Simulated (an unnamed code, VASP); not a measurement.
# TiClO (TiClO monolayer) in two plane-wave programs, part 3 of 3

One calculation is typed for both programs; each brings its own data sets. How far apart do they land? The cell is taken from a series of runs on this material, whose earlier steps may have relaxed, scaled, displaced or heated it; both programs get it as it stands.

VASP 6.6.1 and the unnamed code.

So far: Starting point; the unnamed code: single point, PBEsol, DFT+U, pair 1; VASP: single point, PBEsol, DFT+U, pair 1; Side by side; the unnamed code: single point, PBEsol, DFT+U, pair 2.

## Step 6: VASP: single point, PBEsol, DFT+U, pair 2

Level of this step: PBEsol, DFT+U (Ti d 2.1 eV), spin-polarised from an antiferromagnetic start; plane waves and PAW (Ti_sv, Cl, O) (VASP).

The same cell, functional, mesh and smearing now go to VASP, with its own data sets.

INCAR

```
SYSTEM = TiClO
PREC = Accurate
ENCUT = 520
EDIFF = 1E-06
NELM = 200
ISMEAR = -1
SIGMA = 0.04
LREAL = .FALSE.
ALGO = Normal
GGA = PS
NBANDS = 68
ISPIN = 2
MAGMOM = 0.68 -0.68 0.68 -0.68 -0 0 -0 0 0 -0 0 -0
LDAU = .TRUE.
LDAUTYPE = 2
LDAUL = 2 -1 -1
LDAUU = 2.1 0 0
LDAUJ = 0 0 0
LDAUPRINT = 1
LASPH = .TRUE.
LMAXMIX = 4
LORBIT = 11
LWAVE = .FALSE.
LCHARG = .FALSE.
ISIF = 2
GGA_COMPAT = .FALSE.
KPAR = 2
```

POSCAR

```
TiClO
1.0
    3.5828000000      0.0000000000      0.0000000000
    0.0000000000      7.5800000000      0.0000000000
    0.0000000000      0.0000000000     20.1392000000
Ti Cl O
4 4 4
Direct
    0.0000000000      0.2500000000      0.5486440000
    0.0000000000      0.7500000000      0.5486440000
    0.5000000000      0.0000000000      0.4513560000
    0.5000000000      0.5000000000      0.4513560000
    0.5000000000      0.2500000000      0.6275920000
    0.5000000000      0.7500000000      0.6275920000
    0.0000000000      0.0000000000      0.3724080000
    0.0000000000      0.5000000000      0.3724080000
    0.5000000000      0.2500000000      0.4740830000
    0.5000000000      0.7500000000      0.4740830000
    0.0000000000      0.0000000000      0.5259170000
    0.0000000000      0.5000000000      0.5259170000
```

KPOINTS

```
Automatic mesh
0
Gamma
8 4 1
0 0 0
```

The projector-augmented-wave data sets are Ti_sv, Cl and O (PBE family, release 64).

Run with:

```
$ mpirun -np 2 vasp_std
```

Numbers of over 12 decimals in the logs are rounded to 6 here.

Log:

```text
[banner, memory and clock lines left out]
running    2 mpi-ranks, on    1 nodes
[...]
[... a notice as in an earlier step ...]

 LDA part: xc-table for (Slater+PW92), standard interpolation
 POSCAR, INCAR and KPOINTS ok, starting setup
[...]
entering main loop
       N       E                     dE             d eps       ncg     rms          rms(c)
DAV:   1     0.118900447656E+04    0.11890E+04   -0.46737E+04  4680   0.130E+03
DAV:   2     0.844695773679E+02   -0.11045E+04   -0.10699E+04  5276   0.378E+02
DAV:   3    -0.853149952565E+02   -0.16978E+03   -0.16811E+03  5400   0.151E+02
DAV:   4    -0.100625318069E+03   -0.15310E+02   -0.15235E+02  6608   0.435E+01
[...]
DAV:  26    -0.848110915253E+02   -0.56000E-05   -0.19959E-07  2984   0.931E-04    0.192E-04
DAV:  27    -0.848110929558E+02   -0.14306E-05   -0.81786E-08  2684   0.619E-04    0.101E-04
DAV:  28    -0.848110934587E+02   -0.50283E-06   -0.39415E-08  2488   0.436E-04
   1 F= -.84811093E+02 E0= -.84811093E+02  d E =-.127773E-05  mag=    -0.0000
```

OUTCAR, selected parts (step 6):

```text
  Total       -4.9485111     -1.2046603     -1.3531720      0.0000000      0.0469280      0.0000000
  in kB      -14.4960990     -3.5289150     -3.9639631      0.0000000      0.1374704      0.0000000
  external PRESSURE =      -7.3296590 kB  Pullay stress =       0.0000000 kB

 POSITION                                       TOTAL-FORCE (eV/Angst)
 -----------------------------------------------------------------------------------
      0.00000      1.89500     11.04925        -0.000000      0.008022     -0.689735
      0.00000      5.68500     11.04925         0.000000      0.008022     -0.689735
      1.79140      0.00000      9.08995         0.000000     -0.008022      0.689735
      1.79140      3.79000      9.08995         0.000000     -0.008022      0.689735
      1.79140      1.89500     12.63920        -0.000000     -0.000433      0.275618
      1.79140      5.68500     12.63920        -0.000000     -0.000433      0.275618
      0.00000      0.00000      7.50000        -0.000000      0.000433     -0.275618
      0.00000      3.79000      7.50000        -0.000000      0.000433     -0.275618
      1.79140      1.89500      9.54765         0.000000     -0.009529      0.628014
      1.79140      5.68500      9.54765         0.000000     -0.009529      0.628014
      0.00000      0.00000     10.59155        -0.000000      0.009529     -0.628014
      0.00000      3.79000     10.59155        -0.000000      0.009529     -0.628014
 -----------------------------------------------------------------------------------
    total drift:                                0.000000      0.000000     -0.000000

  FREE ENERGIE OF THE ION-ELECTRON SYSTEM (eV)
  ---------------------------------------------------
  free  energy   TOTEN  =       -84.8110934587 eV

  energy  without entropy=      -84.8110921809  energy(sigma->0) =      -84.81109282

 magnetization (x)
# of ion       s       p       d       tot
------------------------------------------
    1        0.010   0.007   0.878   0.894
    2       -0.010  -0.007  -0.878  -0.894
    3        0.010   0.007   0.878   0.894
    4       -0.010  -0.007  -0.878  -0.894
    5       -0.000  -0.009   0.000  -0.010
    6        0.000   0.009   0.000   0.010
    7       -0.000  -0.009   0.000  -0.010
    8        0.000   0.009   0.000   0.010
    9       -0.000   0.002   0.000   0.002
   10        0.000  -0.002   0.000  -0.002
   11       -0.000   0.002   0.000   0.002
   12        0.000  -0.002   0.000  -0.002
--------------------------------------------------
tot          0.000   0.000   0.000   0.000

[... 1 part as in an earlier step ...]

[... 2 further parts left out ...]
[key lines of the parts left out:]
E-fermi :  -1.2180
```

## Step 7: Side by side

Both answers:

```
          quantity  unnamed  VASP  difference
moment on Ti1 (μB)    0.68   0.89       -0.22
moment on Ti2 (μB)   -0.68  -0.89       +0.22
moment on Ti3 (μB)    0.68   0.89       -0.22
moment on Ti4 (μB)   -0.68  -0.89       +0.22
```

Where the cell holds vacuum, a pressure given here is an average over it and none of the material.

## Step 8: unnamed code: single point, PBEsol, DFT+U, pair 3

With cell and atoms fixed, the geometry can't cause a difference; cores, projectors, grids and the points listed under the comparison can.

The cell is taken from a series of runs on this material, whose earlier steps may have relaxed, scaled, displaced or heated it; both programs get it as it stands.

input.yaml

```yaml
crystal:
  lattice:
    - [3.5828, 0.0, 0.0]
    - [0.0, 7.58, 0.0]
    - [0.0, 0.0, 20.1392]
  atoms:
    - { symbol: Ti, position: [0.0, 0.25, 0.548644], spin: 1.0 }
    - { symbol: Ti, position: [0.0, 0.75, 0.548644], spin: 1.0 }
    - { symbol: Ti, position: [0.5, 0.0, 0.451356], spin: 1.0 }
    - { symbol: Ti, position: [0.5, 0.5, 0.451356], spin: -1.0 }
    - { symbol: Cl, position: [0.5, 0.25, 0.627592] }
    - { symbol: Cl, position: [0.5, 0.75, 0.627592] }
    - { symbol: O, position: [0.5, 0.25, 0.474083] }
    - { symbol: O, position: [0.5, 0.75, 0.474083] }
    - { symbol: O, position: [0.0, 0.0, 0.525917] }
    - { symbol: O, position: [0.0, 0.5, 0.525917] }
    - { symbol: Cl, position: [0.0, 0.0, 0.372408] }
    - { symbol: Cl, position: [0.0, 0.5, 0.372408] }
magnetization:
  spin_polarized: true
kpoints:
  mp_grid: { grid: [8, 4, 1] }
hamiltonian:
  xc: pbesol
  hubbard:
    sites:
      - { species: Ti, l: d, u_eff: 2.1 }
      - { site: 0, l: d, u_eff: 2.1, starting_ns: [{ spin: up, occupation_matrix: ti1_major }, { spin: down, occupation_matrix: ti1_minor }] }
      - { site: 1, l: d, u_eff: 2.1, starting_ns: [{ spin: up, occupation_matrix: ti1_major }, { spin: down, occupation_matrix: ti1_minor }] }
      - { site: 2, l: d, u_eff: 2.1, starting_ns: [{ spin: up, occupation_matrix: ti2_major }, { spin: down, occupation_matrix: ti2_minor }] }
      - { site: 3, l: d, u_eff: 2.1, starting_ns: [{ spin: up, occupation_matrix: ti2_minor }, { spin: down, occupation_matrix: ti2_major }] }
    projectors: ortho-atomic
    occupation_matrices:
      ti1_major:
        matrix:
          - [0.848, 0.0, 0.0, -0.28, 0.0]
          - [0.0, 0.199, 0.0, 0.0, 0.0]
          - [0.0, 0.0, 0.142, 0.0, 0.0]
          - [-0.28, 0.0, 0.0, 0.397, 0.0]
          - [0.0, 0.0, 0.0, 0.0, 0.127]
      ti1_minor:
        matrix:
          - [0.086, 0.0, 0.0, 0.067, 0.0]
          - [0.0, 0.179, 0.0, 0.0, 0.0]
          - [0.0, 0.0, 0.121, 0.0, 0.0]
          - [0.067, 0.0, 0.0, 0.199, 0.0]
          - [0.0, 0.0, 0.0, 0.0, 0.112]
      ti2_major:
        matrix:
          - [0.848, 0.0, 0.0, -0.28, 0.0]
          - [0.0, 0.199, 0.0, 0.0, 0.0]
          - [0.0, 0.0, 0.142, 0.0, 0.0]
          - [-0.28, 0.0, 0.0, 0.397, 0.0]
          - [0.0, 0.0, 0.0, 0.0, 0.127]
      ti2_minor:
        matrix:
          - [0.086, 0.0, 0.0, 0.067, 0.0]
          - [0.0, 0.179, 0.0, 0.0, 0.0]
          - [0.0, 0.0, 0.121, 0.0, 0.0]
          - [0.067, 0.0, 0.0, 0.199, 0.0]
          - [0.0, 0.0, 0.0, 0.0, 0.112]
scf:
  occupations: { method: fermi_dirac, width: 0.04 }
output:
  eigenvalues: true
```

Run with:

```
$ dft run input.yaml --threads 4 --pin off --max-ram 8192MiB --backend cpu --events-out ev --progress --plain --runs-dir out
```

Log:

```text
[...]
Crystal: 12 atoms, lattice volume = 546.933 Å³
Basis set: ecut = 420 eV, 10585 PW (Γ)
Bands: 64, of which v1, the nominal top of the filled ones, is band 50 counted from 1 (49 counted from 0)
Symmetry: 4 space group operations
[...]
k-points: 15 of 32
[...]
Starting moments: Σ|m| = 4 μB on 4 of 12 sites
[...]
k-point 1 ↑: bands = [... 46 lower, -3.5854, -3.5015, -1.6258, -1.5645, -1.4982, 0.3681, 0.9835, 1.1903, ... 10 higher]
  k-point 2 ↑: bands = [... 46 lower, -3.4605, -3.4348, -1.5424, -1.5390, -1.5290, 0.8537, 0.9356, 1.0570, ... 10 higher]
  k-point 14 ↓: bands = [... 46 lower, -3.6779, -3.6680, -1.1535, 0.7356, 0.9301, 1.1032, 1.1733, 1.3055, ... 10 higher]
Occupation matrices written to <dir>
[key lines of the parts left out:]
SCF converged after 18 iterations
Magnetization: 2.0000 μB (51.0000 up, 49.0000 down)
Free energy (F): -16393.756874 eV
Fermi energy:    -0.451016 eV
```

Run time: 49 s. Hardware: 4 threads of Arm Neoverse V1, shared host; peak memory 1.7 GiB.

## Step 9: VASP: single point, PBEsol, DFT+U, pair 3

The same cell, functional, mesh and smearing now go to VASP, with its own data sets.

Changes to INCAR since step 6:

```diff
@@ -10,5 +10,5 @@
 GGA = PS
-NBANDS = 68
+NBANDS = 69
 ISPIN = 2
-MAGMOM = 0.68 -0.68 0.68 -0.68 -0 0 -0 0 0 -0 0 -0
+MAGMOM = 0.68 0.68 0.68 -0.67 -0 -0 -0 0 0 0 -0.03 -0.03
 LDAU = .TRUE.
```

POSCAR is that of step 6.

KPOINTS is that of step 6.

Run with:

```
$ mpirun -np 2 vasp_std
```

Log:

```text
[... set-up lines as in an earlier step ...]
 entering main loop
       N       E                     dE             d eps       ncg     rms          rms(c)
DAV:   1     0.118524534637E+04    0.11852E+04   -0.46332E+04  4708   0.127E+03
DAV:   2     0.865744563220E+02   -0.10987E+04   -0.10630E+04  5253   0.372E+02
DAV:   3    -0.852576274099E+02   -0.17183E+03   -0.17005E+03  5441   0.150E+02
DAV:   4    -0.100623369484E+03   -0.15366E+02   -0.15286E+02  6736   0.430E+01
[...]
DAV:  27    -0.848126839705E+02   -0.70771E-05   -0.22768E-07  3084   0.111E-03    0.297E-04
DAV:  28    -0.848126864270E+02   -0.24565E-05   -0.10664E-07  2963   0.740E-04    0.182E-04
DAV:  29    -0.848126874265E+02   -0.99955E-06   -0.53009E-08  2796   0.533E-04
   1 F= -.84812687E+02 E0= -.84812685E+02  d E =-.418174E-05  mag=     2.0000
```

Hardware: 2 MPI ranks of Intel Xeon 6975P-C (Granite Rapids), shared host.

Parts of OUTCAR (step 9):

```text
  Total       -4.9392041     -1.2213328     -1.3533206      0.0000000      0.0000000      0.0000000
  in kB      -14.4688352     -3.5777551     -3.9643982      0.0000000      0.0000000      0.0000000
  external PRESSURE =      -7.3369962 kB  Pullay stress =       0.0000000 kB

 POSITION                                       TOTAL-FORCE (eV/Angst)
 -----------------------------------------------------------------------------------
      0.00000      1.89500     11.04925         0.000000      0.019249     -0.688069
      0.00000      5.68500     11.04925         0.000000     -0.019249     -0.688069
      1.79140      0.00000      9.08995         0.000000      0.000000      0.678671
      1.79140      3.79000      9.08995         0.000000      0.000000      0.699080
      1.79140      1.89500     12.63920         0.000000     -0.000872      0.274739
      1.79140      5.68500     12.63920         0.000000      0.000872      0.274739
      0.00000      0.00000      7.50000         0.000000      0.000000     -0.275027
      0.00000      3.79000      7.50000         0.000000      0.000000     -0.276614
      1.79140      1.89500      9.54765         0.000000     -0.009433      0.629010
      1.79140      5.68500      9.54765         0.000000      0.009433      0.629010
      0.00000      0.00000     10.59155         0.000000      0.000000     -0.641254
      0.00000      3.79000     10.59155         0.000000      0.000000     -0.616217
 -----------------------------------------------------------------------------------
    total drift:                                0.000000      0.000000      0.000103

  FREE ENERGIE OF THE ION-ELECTRON SYSTEM (eV)
  ---------------------------------------------------
  free  energy   TOTEN  =       -84.8126874265 eV

  energy  without entropy=      -84.8126832448  energy(sigma->0) =      -84.81268534

 magnetization (x)
# of ion       s       p       d       tot
------------------------------------------
    1        0.009   0.007   0.879   0.895
    2        0.009   0.007   0.879   0.895
    3        0.009   0.007   0.881   0.898
    4       -0.010  -0.008  -0.874  -0.891
    5       -0.000  -0.010   0.000  -0.010
    6       -0.000  -0.010   0.000  -0.010
    7       -0.000  -0.010   0.000  -0.010
    8        0.000   0.009   0.000   0.009
    9       -0.000   0.002   0.000   0.002
   10       -0.000   0.002   0.000   0.002
   11       -0.002  -0.023   0.000  -0.025
   12       -0.001  -0.028   0.000  -0.029
--------------------------------------------------
tot          0.015  -0.054   1.765   1.725

[... 1 part as in an earlier step ...]

[... 2 further parts left out ...]
[key lines of the parts left out:]
E-fermi :  -1.2687
```

## Step 10: Differences

Compared:

```
          quantity  unnamed  VASP  difference
 total moment (μB)    2.00   2.00        0.00
moment on Ti3 (μB)    0.68   0.90       -0.22
moment on Ti1 (μB)    0.68   0.90       -0.22
moment on Ti2 (μB)    0.68   0.90       -0.22
moment on Ti4 (μB)   -0.67  -0.89       +0.22
```

Where the cell holds vacuum, a pressure given here is an average over it and none of the material.

## Step 11: Outcome

```json
{
  "difference in total moment (single point, PBEsol, DFT+U, pair 1)": "0 μB",
  "difference in moment on Ti1 (single point, PBEsol, DFT+U, pair 2)": "-0.22 μB",
  "difference in total moment (single point, PBEsol, DFT+U, pair 3)": "0 μB"
}
```

**Reading.** The difference in total moment is 0 μB (single point, PBEsol, DFT+U, pair 1). Pairs 1 and 2 hold one cell, so they aren't independent. How closely two codes agree says nothing of how well the functional describes the real material.

[Lines on the potential files, build, host, timing and source positions are cut from VASP's logs without a mark.]

[Logs are printed without paths, hosts, clocks, repeated set-up lines and the standing remarks that a program may print on its own settings, such as how far it seeks lower states.]

[Hosts, paths, dates, database ids (printed as entryN), source tags and the programs' standing remarks are cut or masked in the printed files.]

[VASP runs that did not converge can be left out without a line of their own.]
